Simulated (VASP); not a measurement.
The input files of a VASP run:

KPOINTS:
```
K-points
0
gamma
5 5 3
```

File POSCAR:
```
TlF
1
    3.6889300000     0.0000000000     0.0000000000
    0.0000000000     3.6889300000     0.0000000000
    0.0000000000     0.0000000000     6.2235800000
Tl F
2 2
Direct
  0.0000000000   0.5000000000   0.7441700000
  0.5000000000   0.0000000000   0.2558300000
  0.5000000000   0.0000000000   0.8642300000
  0.0000000000   0.5000000000   0.1357700000
```

INCAR:
```
ALGO = Normal
EDIFF = 1E-6
ENCUT = 400
GGA_COMPAT = .FALSE.
ISIF = 2
ISMEAR = 0
LASPH = .TRUE.
LCHARG = .FALSE.
LMAXMIX = 4
LNONCOLLINEAR = .TRUE.
LORBIT = 11
LREAL = .FALSE.
LSORBIT = .TRUE.
LWAVE = .FALSE.
MAGMOM = 12*0.0
NELM = 100
PREC = Accurate
SIGMA = 0.01
SYSTEM = TlF
```

POTCAR, in this order: Tl_d F (LDA.64 set). Program: vasp_ncl.

Q: Translate this LDA+SOC calculation to the unnamed code.

A: One equivalent input (not run):
Unnamed-code input:
```yaml
crystal:
  lattice:
    - [3.6889300, 0.0000000, 0.0000000]
    - [0.0000000, 3.6889300, 0.0000000]
    - [0.0000000, 0.0000000, 6.2235800]
  atoms:
    - { symbol: Tl, position: [0.0000000, 0.5000000, 0.7441700] }
    - { symbol: Tl, position: [0.5000000, 0.0000000, 0.2558300] }
    - { symbol: F, position: [0.5000000, 0.0000000, 0.8642300] }
    - { symbol: F, position: [0.0000000, 0.5000000, 0.1357700] }
kpoints:
  mp_grid: { grid: [5, 5, 3] }
hamiltonian:
  xc: lda
  pseudopotentials: { kind: paw }
magnetization: { noncollinear: true, spin_orbit: true }
scf:
  occupations: { method: gaussian, width: 0.01 }
  max_iter: 100
output: { forces: true, stress: true, eigenvalues: true }
```
What does not carry over: each code has its own PAW files, so the cut-off isn't converted (ENCUT is set for VASP's; basis.ecutwfc is left out, and the unnamed code then takes the one that its files recommend); the unnamed code stops its SCF on the density residual and VASP on the energy change (EDIFF); the unnamed code's lda is the Perdew-Wang form, while the LDA potentials of VASP carry Perdew-Zunger's.

The structure comes from a computed database's TlF entry; how it stands against other phases isn't given here. The cell was not relaxed at this level. The run is one of a series of settings (GGA_COMPAT = .FALSE., LNONCOLLINEAR = .TRUE., LSORBIT = .TRUE., MAGMOM = 0.0 0.0 0.0 0.0 0.0 0.0 0.0 0.0 0.0 0.0 0.0 0.0, program vasp_ncl against the base run), some of them coarse on purpose.
